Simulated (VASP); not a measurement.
# LuTe2 in VASP: further runs

LuTe2 is run at these levels: PBEsol; tasks: single point.

Everything below comes from runs of VASP 6.6.1. Logs are shortened: lines on timing, memory, paths and dates and some standing lists are left out, and cuts for length are marked.

## 1. The cell of the first run

The structure is trigonal, space group R-3m (No. 166). Conventional cell: a = 3.977 Å, b = 3.977 Å, c = 20.823 Å, α = 90.00°, β = 90.00°, γ = 120.00°. Within 4.0 Å of Lu (site symmetry -3m) lie 6 Te at 2.97 Å and 6 Lu at 3.98 Å. Te (site symmetry 3m) has 3 Lu at 2.97 Å and 9 Te at 3.93 to 3.98 Å within 4.0 Å.

## 2. Single point, PBEsol

Contents of INCAR:

```
SYSTEM = LuTe2
PREC = Accurate ; ENCUT = 520
EDIFF = 1E-6 ; ISMEAR = 0
SIGMA = 0.05 ; LREAL = .FALSE.
LASPH = .TRUE. ; NELM = 100
ALGO = Normal ; ISIF = 2
LWAVE = .FALSE. ; LCHARG = .TRUE.
GGA = PS ; LELF = .TRUE.
LVHAR = .TRUE. ; NBANDS = 26
```

Contents of KPOINTS:

```
Automatic mesh
0
G
  8 8 8
  0 0 0
```

Contents of POSCAR:

```
LuTe2
1.0
    1.9885014694      1.1480618587      6.9409641847
   -1.9885014694      1.1480618587      6.9409641847
    0.0000000000     -2.2961237173      6.9409641847
Lu Te
1 2
Direct
    0.0000000000      0.0000000000      0.0000000000
    0.2431732310      0.2431732310      0.2431732310
    0.7568267690      0.7568267690      0.7568267690
```

Potentials or basis: VASP PAW PBE potentials, release 64 (Lu, Te).

On the command line:

```console
cat potpaw_PBE.64/Lu/POTCAR potpaw_PBE.64/Te/POTCAR > POTCAR
mpirun -np 1 vasp_std > vasp.out
```

OUTCAR:

```text
SYSTEM = LuTe2
   PREC = Accurate
   ENCUT = 520
   EDIFF = 1E-6
   ISMEAR = 0
   LREAL = .FALSE.
   LASPH = .TRUE.
   NELM = 100
   ISIF = 2
   GGA = PS

 ion  position               nearest neighbor table
   1  0.000  0.000  0.000-   3 2.97   3 2.97   2 2.97   2 2.97   3 2.97   2 2.97
   2  0.243  0.243  0.243-   1 2.97   1 2.97   1 2.97
   3  0.757  0.757  0.757-   1 2.97   1 2.97   1 2.97

  LATTYP: Found a trigonal (rhomboedric) cell.
 ALAT       =     7.3108937852
 COS(alpha) =     0.8520411731

  Lattice vectors:

 A1 = (   1.9885014694,   1.1480618587,   6.9409641847)
 A2 = (  -1.9885014694,   1.1480618587,   6.9409641847)
 A3 = (   0.0000000000,  -2.2961237173,   6.9409641847)

Analysis of symmetry for initial positions (statically):
=====================================================================
 Subroutine PRICEL returns:
 Original cell was already a primitive cell.

 Routine SETGRP: Setting up the symmetry group for a
 trigonal (rhombohedral) supercell.

 Subroutine GETGRP returns: Found 12 space group operations
 (whereof 12 operations were pure point group operations)
 out of a pool of 12 trial point group operations.

The static configuration has the point symmetry D_3d.

Analysis of symmetry for dynamics (positions and initial velocities):
=====================================================================
 Subroutine PRICEL returns:
 Original cell was already a primitive cell.

 Routine SETGRP: Setting up the symmetry group for a
 trigonal (rhombohedral) supercell.

 Subroutine GETGRP returns: Found 12 space group operations
 (whereof 12 operations were pure point group operations)
 out of a pool of 12 trial point group operations.

The dynamic configuration has the point symmetry D_3d.

 Subroutine INISYM returns: Found 12 space group operations
 (whereof 12 operations are pure point group operations),
 and found     1 'primitive' translations

----------------------------------------------------------------------------------------

                                     Primitive cell

  volume of cell :      95.0741

  direct lattice vectors                    reciprocal lattice vectors
     1.988501469  1.148061859  6.940964185     0.251445628  0.145172201  0.048024068
    -1.988501469  1.148061859  6.940964185    -0.251445628  0.145172201  0.048024068
     0.000000000 -2.296123717  6.940964185     0.000000000 -0.290344402  0.048024068

  length of vectors
     7.310893785  7.310893785  7.310893785     0.294289284  0.294289284  0.294289284

  position of ions in fractional coordinates (direct lattice)
     0.000000000  0.000000000  0.000000000
     0.243173231  0.243173231  0.243173231
     0.756826769  0.756826769  0.756826769

  ion indices of the primitive-cell ions
   primitive index   ion index
                 1           1
                 2           2
                 3           3

----------------------------------------------------------------------------------------

 KPOINTS: Automatic mesh

Automatic generation of k-mesh.
 Grid dimensions read from file:
 generate k-points for:    8    8    8

 Generating k-lattice:

  Cartesian coordinates                     Fractional coordinates (reciprocal lattice)
     0.031430703  0.018146525  0.006003008     0.125000000  0.000000000  0.000000000
    -0.031430703  0.018146525  0.006003008     0.000000000  0.125000000  0.000000000
     0.000000000 -0.036293050  0.006003008    -0.000000000 -0.000000000  0.125000000

  Length of vectors
     0.036786160  0.036786160  0.036786160

  Shift w.r.t. Gamma in fractional coordinates (k-lattice)
     0.000000000  0.000000000  0.000000000

 Subroutine IBZKPT returns following result:
 ===========================================

 Found     65 irreducible k-points:

 Following reciprocal coordinates:
            Coordinates               Weight
  0.000000  0.000000  0.000000      1.000000
  0.125000  0.000000 -0.000000      6.000000
  0.250000  0.000000 -0.000000      6.000000
  0.375000  0.000000 -0.000000      6.000000
  0.500000  0.000000 -0.000000      3.000000
  0.125000  0.125000 -0.000000      6.000000
[... 16 lines left out ...]
  0.250000  0.125000  0.125000      6.000000
  0.375000  0.125000  0.125000      6.000000
 [... further k-points ...]
   k-points           NKPTS =     65   k-points in BZ     NKDIM =     65   number of bands    NBANDS=     26
   number of dos      NEDOS =    301   number of ions     NIONS =      3
   total plane-waves  NPLWV = 157464
   dimension x,y,z NGX =    54 NGY =   54 NGZ =   54
   dimension x,y,z NGXF=   108 NGYF=  108 NGZF=  108
   ions per type =               1   2
   NGX,Y,Z   is equivalent  to a cutoff of  12.28, 12.28, 12.28 a.u.
   NGXF,Y,Z  is equivalent  to a cutoff of  24.56, 24.56, 24.56 a.u.
 SYSTEM =  LuTe2
   PREC   = accura    normal or accurate (medium, high low for compatibility)
   ISTART =      0    job   : 0-new  1-cont  2-samecut
   ICHARG =      2    charge: 1-file 2-atom 10-const
   ISPIN  =      1    spin polarized calculation?
   LNONCOLLINEAR =      F non collinear calculations
   LSORBIT =      F    spin-orbit coupling
   LASPH  =      T    aspherical Exc in radial PAW
   ENCUT  =  520.0 eV  38.22 Ry    6.18 a.u.  13.59 13.59 13.59*2*pi/ulx,y,z
   NELM   =    100;   NELMIN=  2; NELMDL= -5     # of ELM steps
   EDIFF  = 0.1E-05   stopping-criterion for ELM
   LREAL  =      F    real-space projection
   EDIFFG = 0.1E-04   stopping-criterion for IOM
   NSW    =      0    number of steps for IOM
   IBRION =     -1    ionic relax: 0-MD 1-quasi-New 2-CG
   NFREE  =      0    steps in history (QN), initial steepest desc. (CG)
   ISIF   =      2    stress and relaxation
   ISYM   =      2    0-nonsym 1-usesym 2-fastsym
   POTIM  = 0.5000    time-step for ionic-motion
   TEBEG  =    0.0;   TEEND  =   0.0 temperature during run
   PSTRESS=    0.0 pullay stress
   NELECT =      37.0000    total number of electrons
   NUPDOWN=      -1.0000    fix difference up-down
   EMIN   =  10.00;   EMAX   =-10.00  energy-range for DOS
   EFERMI =   0.00;   METHOD = LEGACY
   ISMEAR =     0;   SIGMA  =   0.05  broadening in eV -4-tet -1-fermi 0-gaus
   EFERMI_NEDOS =   21; number of points for ismear=-14 and -15
   IALGO  =     38    algorithm
   IMIX   =      4    mixing-type and parameters
     AMIX     =   0.40;   BMIX     =  1.00
     AMIX_MAG =   1.60;   BMIX_MAG =  1.00
  volume/ion in A,a.u.               =      31.69       213.86
  Fermi-wavevector in a.u.,A,eV,Ry     =   1.195239  2.258674 19.437223  1.428596
  Thomas-Fermi vector in A             =   2.331209
   LORBIT       =      0    0 simple, 1 ext, 2 COOP (PROOUT), +10 PAW based schemes
   GGA     = PS    functional components
   LHFCALC =     F    Hartree Fock is set to
   AEXX    =    0.0000 exact exchange contribution
   IVDW    =     0    specifies the selected vdW correction
   LEPSILON=     F    determine dielectric tensor
   LRPA    =     F    only Hartree local field effects (RPA)
 non-spin polarized calculation
 Gauss-broadening in eV      SIGMA  =   0.05
  energy-cutoff  :      520.00
  volume of cell :       95.07
 maximum number of plane-waves:      2588
   NGX = 27   NGY = 27   NGZ = 27

 number of electron      37.0000005 magnetization

 Free energy of the ion-electron system (eV)
  ---------------------------------------------------
  ext. energy  EPLUGINS =         0.00000000
  ---------------------------------------------------
  free energy    TOTEN  =       -14.64939243 eV

  energy without entropy =      -14.64754927  energy(sigma->0) =      -14.64847085

 E-fermi :   3.7416     XC(G=0):  -9.6883

 val. band max:        3.7208808138   @ k =   0.3750   0.3750   0.2500
 cond. band min:       3.7635668378   @ k =  -0.3750   0.3750   0.3750
 fundamental gap:      0.0426860240
 Fermi energy:         3.7416071435

 k-point     1 :       0.0000    0.0000    0.0000
  band No.  band energies     occupation
      1     -51.7542      2.00000
      2     -22.4663      2.00000
      3     -22.4014      2.00000
      4     -22.4014      2.00000
      5      -7.4671      2.00000
      6      -6.2411      2.00000
[... 18 lines left out ...]
     25       9.0672      0.00000
     26       9.0672      0.00000

 k-point     2 :       0.1250    0.0000   -0.0000
  band No.  band energies     occupation
      1     -51.7538      2.00000
      2     -22.4625      2.00000
      3     -22.4177      2.00000
      4     -22.4051      2.00000
      5      -7.3143      2.00000
      6      -6.2007      2.00000
[... 18 lines left out ...]
     25       9.6059      0.00000
     26       9.9101      0.00000

 k-point     3 :       0.2500    0.0000   -0.0000
  band No.  band energies     occupation
      1     -51.7528      2.00000
      2     -22.4578      2.00000
      3     -22.4521      2.00000
      4     -22.4139      2.00000
      5      -6.9085      2.00000
      6      -6.0901      2.00000
[... 18 lines left out ...]
     25       9.6515      0.00000
     26      10.8400      0.00000

 k-point     4 :       0.3750    0.0000   -0.0000
  band No.  band energies     occupation
      1     -51.7518      2.00000
      2     -22.4956      2.00000
      3     -22.4435      2.00000
      4     -22.4227      2.00000
      5      -6.4390      2.00000
      6      -5.9443      2.00000
[... 18 lines left out ...]
     25       9.8336      0.00000
     26      10.3071      0.00000
[... 496 lines left out ...]
      1     -51.7542      2.00000
      2     -22.4663      2.00000
      3     -22.4014      2.00000
      4     -22.4014      2.00000
      5      -7.4325      2.00000
      6      -6.3012      2.00000
[... 18 lines left out ...]
     25       9.0887      0.00000
     26       9.0887      0.00000

 k-point    23 :       0.2500    0.1250    0.1250
  band No.  band energies     occupation
      1     -51.7538      2.00000
      2     -22.4625      2.00000
      3     -22.4177      2.00000
      4     -22.4051      2.00000
      5      -7.2606      2.00000
      6      -6.2874      2.00000
[... 18 lines left out ...]
     25       9.8180      0.00000
     26      10.0656      0.00000

 k-point    24 :       0.3750    0.1250    0.1250
  band No.  band energies     occupation
      1     -51.7528      2.00000
      2     -22.4578      2.00000
      3     -22.4521      2.00000
      4     -22.4139      2.00000
      5      -6.8541      2.00000
      6      -6.1642      2.00000
[... 18 lines left out ...]
     25       9.7312      0.00000
     26      11.0022      0.00000

 [... further k-points ...]

------------------------ aborting loop because EDIFF is reached ----------------------------------------

  FORCE on cell =-STRESS in cart. coord.  units (eV):
  Direction    XX          YY          ZZ          XY          YZ          ZX
  --------------------------------------------------------------------------------------
  -------------------------------------------------------------------------------------
  Total        0.0713129      0.0713129      0.0877670      0.0000000      0.0000000      0.0000000
  in kB        1.2017565      1.2017565      1.4790385      0.0000000      0.0000000      0.0000000
  external PRESSURE =       1.2941839 kB  Pullay stress =       0.0000000 kB

 VOLUME and BASIS-vectors are now :
 -----------------------------------------------------------------------------
  energy-cutoff  :      520.00
  volume of cell :       95.07
      direct lattice vectors                 reciprocal lattice vectors
     1.988501469  1.148061859  6.940964185     0.251445628  0.145172201  0.048024068
    -1.988501469  1.148061859  6.940964185    -0.251445628  0.145172201  0.048024068
     0.000000000 -2.296123717  6.940964185     0.000000000 -0.290344402  0.048024068

 POSITION                                       TOTAL-FORCE (eV/Angst)
 -----------------------------------------------------------------------------------
      0.00000      0.00000      0.00000         0.000000     -0.000000     -0.000000
      0.00000      0.00000      5.06357         0.000000     -0.000000     -0.030208
      0.00000      0.00000     15.75932         0.000000      0.000000      0.030208
 -----------------------------------------------------------------------------------
    total drift:                                0.000000     -0.000000     -0.000000

  FREE ENERGIE OF THE ION-ELECTRON SYSTEM (eV)
  ---------------------------------------------------
  free  energy   TOTEN  =       -14.6493924264 eV

  energy  without entropy=      -14.6475492699  energy(sigma->0) =      -14.64847085
```

It took 8.3 min on 1 thread of AMD EPYC 7R13, shared host; peak memory 0.5 GiB.

Results:

* Free energy: -14.6494 eV
* Pressure: 0.1 GPa
* Largest force: 0.030 eV/Å
* Band gap on the k mesh: zero (an odd number of electrons rules out a gap without spin polarisation)

Forces on the atoms (eV/Å):
```
Lu   0.000  0.000  0.000
Te   0.000  0.000 -0.030
Te   0.000  0.000  0.030
```

Levels at points of the mesh, in eV from the Fermi level:
| k point | band 17 | band 18 | band 19 | band 20 | band 21 | band 22 |
| --- | --- | --- | --- | --- | --- | --- |
| (0.00, 0.00, 0.00) | 0.79 | 1.26 | 1.26 | 2.50 | 3.06 | 3.06 |
| (0.50, 0.00, 0.00) | -1.08 | -1.00 | 0.12 | 1.78 | 4.98 | 5.11 |
| (0.50, 0.50, 0.00) | -0.78 | -0.75 | -0.36 | 1.23 | 3.75 | 4.62 |
| (0.50, 0.50, 0.50) | -0.44 | 0.97 | 0.97 | 2.91 | 3.11 | 3.11 |

Caveat: the PAW data sets were made with another functional, which shifts forces and pressure a little; spin-orbit coupling is left out, which moves the levels of the heavy elements; an odd number of electrons without spin polarisation forces a metal; a magnetic or distorted state may lie lower.

## 3. Single point, PBEsol

Contents of INCAR:

```
  PREC = Accurate
  ENCUT = 520
  EDIFF = 1E-6
  ISMEAR = 0
  SIGMA = 0.05
  LREAL = F
  LASPH = T
  NELM = 60
  ALGO = Normal
  ISIF = 2
  LWAVE = F
  LCHARG = T
  GGA = PS
  LELF = T
  LVHAR = T
  NBANDS = 26
```

Contents of KPOINTS:

```
Automatic mesh
0
Gamma
  10 10 10
```

Contents of POSCAR:

```
LuTe2
1.0
    2.0051884145      1.1576960709      6.8373717228
   -2.0051884145      1.1576960709      6.8373717228
    0.0000000000     -2.3153921417      6.8373717228
Lu Te
1 2
Direct
    0.0000000000      0.0000000000      0.0000000000
    0.2431791558      0.2431791558      0.2431791558
    0.7568208442      0.7568208442      0.7568208442
```

Potentials or basis: VASP PAW PBE potentials, release 64 (Lu, Te).

On the command line:

```console
cat potpaw_PBE.64/Lu/POTCAR potpaw_PBE.64/Te/POTCAR > POTCAR
mpirun -np 1 vasp_std > vasp.out
```

Wall time 16 min (1 thread of AMD EPYC 7R13, shared host); peak memory 0.6 GiB.

The run converged. Its results:

| Property | Result |
| --- | --- |
| Free energy | -14.6543 eV |
| Pressure | 0.1 GPa |
| Largest force | 0.024 eV/Å |
| Band gap on the k mesh | zero (an odd number of electrons rules out a gap without spin polarisation) |

Forces in eV/Å, atoms in the order of the input:
```
Lu   0.000  0.000  0.000
Te   0.000  0.000 -0.024
Te   0.000  0.000  0.024
```

Levels at points of the mesh, in eV from the Fermi level:
| k point | band 15 | band 16 | band 17 | band 18 | band 19 | band 20 | band 21 | band 22 | band 23 | band 24 |
| --- | --- | --- | --- | --- | --- | --- | --- | --- | --- | --- |
| (0.00, 0.00, 0.00) | -0.64 | -0.64 | 0.94 | 1.23 | 1.23 | 2.70 | 3.06 | 3.06 | 4.93 | 5.17 |
| (0.50, 0.00, 0.00) | -2.76 | -2.09 | -1.10 | -0.97 | 0.11 | 1.90 | 4.91 | 5.05 | 5.36 | 5.51 |
| (0.50, 0.50, 0.00) | -2.96 | -0.83 | -0.74 | -0.67 | -0.40 | 1.32 | 3.79 | 4.72 | 5.07 | 5.14 |
| (0.50, 0.50, 0.50) | -1.70 | -0.50 | -0.50 | 0.91 | 0.91 | 2.94 | 3.12 | 3.12 | 5.57 | 5.57 |

Caveat: the PAW data sets were made with another functional, which shifts forces and pressure a little; spin-orbit coupling is left out, which moves the levels of the heavy elements; an odd number of electrons without spin polarisation forces a metal; a magnetic or distorted state may lie lower.

## 4. Single point, PBEsol (atom 3 (Te) moved 0.08 Å along z)

Contents of INCAR:

```
SYSTEM = LuTe2
PREC = Accurate
ENCUT = 520
EDIFF = 1E-7
ISMEAR = 0
SIGMA = 0.05
LREAL = .False.
LASPH = .True.
NELM = 100
ALGO = Normal
ISIF = 2
LWAVE = .False.
LCHARG = .False.
GGA = PS
NBANDS = 26
```

Contents of KPOINTS:

```
regular mesh
0
Gamma
  10 10 10
  0 0 0
```

POSCAR: that of step 3 with these lines changed.

```diff
@@ -10,2 +10,2 @@
     0.2431791558      0.2431791558      0.2431791558
-    0.7568208442      0.7568208442      0.7568208442
+    0.7607209783      0.7607209783      0.7607209783
```

On the command line:

```console
cat potpaw_PBE.64/Lu/POTCAR potpaw_PBE.64/Te/POTCAR > POTCAR
mpirun -np 1 vasp_std > vasp.out
```

Run time: 17 min. Hardware: 1 thread of AMD EPYC 7R13, shared host; peak memory 0.6 GiB.

The run converged. Its results:

| Quantity | Value |
| --- | --- |
| Free energy | -14.6413 eV |
| Pressure | -0.7 GPa |
| Largest force | 0.343 eV/Å |
| Band gap on the k mesh | zero (an odd number of electrons rules out a gap without spin polarisation) |

Forces in eV/Å, atoms in the order of the input:
```
Lu   0.000  0.000  0.252
Te   0.000  0.000  0.090
Te   0.000  0.000 -0.343
```

Stress tensor (GPa, compression positive):
```
-0.64  0.00  0.00
 0.00 -0.64  0.00
 0.00  0.00 -0.96
```

Levels at points of the mesh, in eV from the Fermi level:
| k point | band 16 | band 17 | band 18 | band 19 | band 20 | band 21 | band 22 | band 23 |
| --- | --- | --- | --- | --- | --- | --- | --- | --- |
| (0.00, 0.00, 0.00) | -0.58 | 0.94 | 1.23 | 1.23 | 2.60 | 3.06 | 3.06 | 4.81 |
| (0.50, 0.00, 0.00) | -2.14 | -1.10 | -0.98 | 0.16 | 1.86 | 4.93 | 5.04 | 5.27 |
| (0.50, 0.50, 0.00) | -0.82 | -0.69 | -0.68 | -0.43 | 1.25 | 3.68 | 4.62 | 5.06 |
| (0.50, 0.50, 0.50) | -0.41 | -0.41 | 0.87 | 0.87 | 2.85 | 3.12 | 3.12 | 5.42 |

Caveat: the cell differs from its parent crystal (atom 3 (Te) moved 0.08 Å along z); the PAW data sets were made with another functional, which shifts forces and pressure a little; spin-orbit coupling is left out, which moves the levels of the heavy elements; an odd number of electrons without spin polarisation forces a metal; a magnetic or distorted state may lie lower.

## 5. The runs side by side

| cell | k mesh | gap on the mesh (eV) | pressure (GPa) | largest force (eV/Å) |
| --- | --- | --- | --- | --- |
| a = 7.311 Å, angles 31.6°, 3 atoms, atomic positions A | 8 × 8 × 8 | none | 0.1 | 0.03 |
| a = 7.219 Å, angles 32.3°, 3 atoms, atomic positions A | 10 × 10 × 10 | none | 0.1 | 0.02 |
| a = 7.219 Å, angles 32.3°, 3 atoms, atomic positions B | 10 × 10 × 10 | none | -0.7 | 0.34 |

Alike in all rows: task single point; level PBEsol; potentials or basis VASP PAW PBE potentials, release 64 (Lu, Te); no spin polarisation; cutoff (eV) 520; smearing gaussian 0.05 eV.

Caveats: the PAW data sets were made with another functional, which shifts forces and pressure a little; spin-orbit coupling is left out, which moves the levels of the heavy elements; an odd number of electrons without spin polarisation forces a metal; a magnetic or distorted state may lie lower.

Total energies depend on the potentials used, so only differences within one code and one set of settings carry meaning.

The gap in the log of VASP goes by the Fermi energy; the results here count the filled bands.